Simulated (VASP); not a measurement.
Set up this calculation in VASP 6.6.1, as the native input.

```yaml
Task: single point
Functional: PBE
Potentials_or_basis: VASP PAW PBE potentials, release 64 (Zr_sv, Si, B)
Cutoff: 520 eV
k_mesh: 1 × 1 × 1, shifted
Occupations: fermi-dirac, width 0.1792 eV
Spin: no spin polarisation
Dipole_correction: no
Further_INCAR_settings: LREAL = Auto; ALGO = Normal; EDIFF = 1e-07; NBANDS = 77; ISYM = 0
```

The structure of Zr4Si3B lies in POSCAR:

```
Zr4Si3B
1.0
    6.6097110000      0.1103130000     -0.2811180000
    0.1103130000      6.5904890000     -0.0948210000
   -0.2811180000     -0.0948210000      6.6059640000
Zr Si B
8 6 2
Direct
    0.1827842544      0.6107212654      0.7354832913
    0.8296484244      0.9487454777      0.6809107801
    0.5769629422      0.1713589598      0.3800092002
    0.4732650699      0.2181804142      0.9214510426
    0.6502284939      0.6385248560      0.2281213611
    0.9245778063      0.8944666028      1.0599050618
    0.7300873446      0.4746395318      0.6899709852
    0.1502677537      0.2321518400      0.3794057673
    0.0927206610      0.6120617072      0.3218510955
    0.8507404362      0.3029496950      0.0945820236
    0.0678919656      0.2745890502      0.8539403881
    0.3760656757      0.8412549577      0.5069180618
    0.3154545987      0.8988801382      0.1355227911
    0.5374594002      0.7867835570      0.8441393437
    0.3925057288      0.4642502559      0.4232573927
    0.1972662206      1.0062962407      0.8369911040
```

These files were run (other wordings do the same):

INCAR

```
PREC     = Accurate       # precision mode
ENCUT    = 520            # plane-wave cutoff, eV
EDIFF    = 1E-7           # SCF threshold, eV
ISMEAR   = -1             # smearing method
SIGMA    = 0.1792         # smearing width, eV
LREAL    = Auto         
LASPH    = T              # aspherical terms in the spheres
NELM     = 100            # most SCF steps
ALGO     = Normal         # electronic algorithm
ISIF     = 2              # what is computed and relaxed
LWAVE    = F              # write WAVECAR
LCHARG   = F              # write CHGCAR
GGA      = PE             # functional
NBANDS   = 77             # bands
ISYM     = 0
```

KPOINTS

```
Automatic mesh
0
Gamma
  1 1 1
  0.25 0.25 0.25
```

Potentials or basis: VASP PAW PBE potentials, release 64 (Zr_sv, Si, B).

Launch:

```bash
$ cat potpaw_PBE.64/Zr_sv/POTCAR potpaw_PBE.64/Si/POTCAR potpaw_PBE.64/B/POTCAR > POTCAR
$ mpirun -np 1 vasp_std > vasp.out
```

Results of the run:

| Property | Result |
| --- | --- |
| Pressure | 4.7 GPa |
| Largest force | 3.052 eV/Å |

Caveat: the k points lie up to 0.95 Å⁻¹ apart; the atoms stand as in a frame of molecular dynamics.

Wall time 90 s on 1 thread of AMD EPYC 7R43 64-Core Processor (Zen 3) (shared host), peak memory 0.31 GiB.
